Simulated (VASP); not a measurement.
Calculation: optB88-vdW, VASP's PBE PAW potentials (set 64) (plane waves; VASP).

Input for VASP

KPOINTS:
```
Automatic mesh
0
Gamma
5 5 4
0 0 0
```

File POSCAR:
```
PbO
1
    3.9897546470     0.0000000000     0.0000000000
    0.0000000000     3.9897546470     0.0000000000
    0.0000000000     0.0000000000     5.0320870857
Pb O
2 2
Direct
  0.5000000000   0.0000000000   0.7643035023
  0.0000000000   0.5000000000   0.2356964977
  0.5000000000   0.5000000000   0.0000000000
  0.0000000000   0.0000000000   0.0000000000
```

INCAR:
```
SYSTEM = PbO
PREC = Accurate; ENCUT = 580; LREAL = .FALSE.
LASPH = .TRUE.
EDIFF = 1E-6; NELM = 100; ALGO = Normal
LMAXMIX = 4
ISMEAR = 0; SIGMA = 0.05
GGA = BO; LUSE_VDW = .TRUE.; AGGAC = 0.0
PARAM1 = 0.1833333333; PARAM2 = 0.22
IBRION = 2; NSW = 60; ISIF = 3
EDIFFG = -0.02
LWAVE = .FALSE.; LCHARG = .FALSE.
```

POTCAR, in this order: Pb_d O (PBE.64 set). Program: vasp_std.

Energy and stress use the plane-wave basis of the starting cell.

Problem. Estimate the energy per atom (σ→0), volume per atom.

Solution. 
The energy per atom (σ→0) is -3.013 eV/atom and the volume per atom is 20.69 Å³/atom.

OSZICAR:
```
...
DAV:   1    -0.120596931306E+02   -0.77932E-02   -0.71591E-01  1328   0.828E+00    0.525E-01
DAV:   2    -0.120541624984E+02    0.55306E-02   -0.19807E-02  1336   0.192E+00    0.224E-01
DAV:   3    -0.120527342780E+02    0.14282E-02   -0.39006E-03  1280   0.112E+00    0.103E-01
DAV:   4    -0.120525409622E+02    0.19332E-03   -0.10871E-03  1240   0.321E-01    0.312E-02
DAV:   5    -0.120525215429E+02    0.19419E-04   -0.13316E-04  1120   0.163E-01    0.880E-03
DAV:   6    -0.120525205252E+02    0.10177E-05   -0.18496E-05  1264   0.601E-02    0.372E-03
DAV:   7    -0.120525205856E+02   -0.60450E-07   -0.16132E-06   624   0.124E-02
   5 F= -.12052521E+02 E0= -.12052521E+02  d E =-.192408E-02
```

The compound is PbO in the litharge structure. This run relaxes it. Symmetry was kept, so distortions that lower it aren't found. The starting cell is not relaxed at this level.
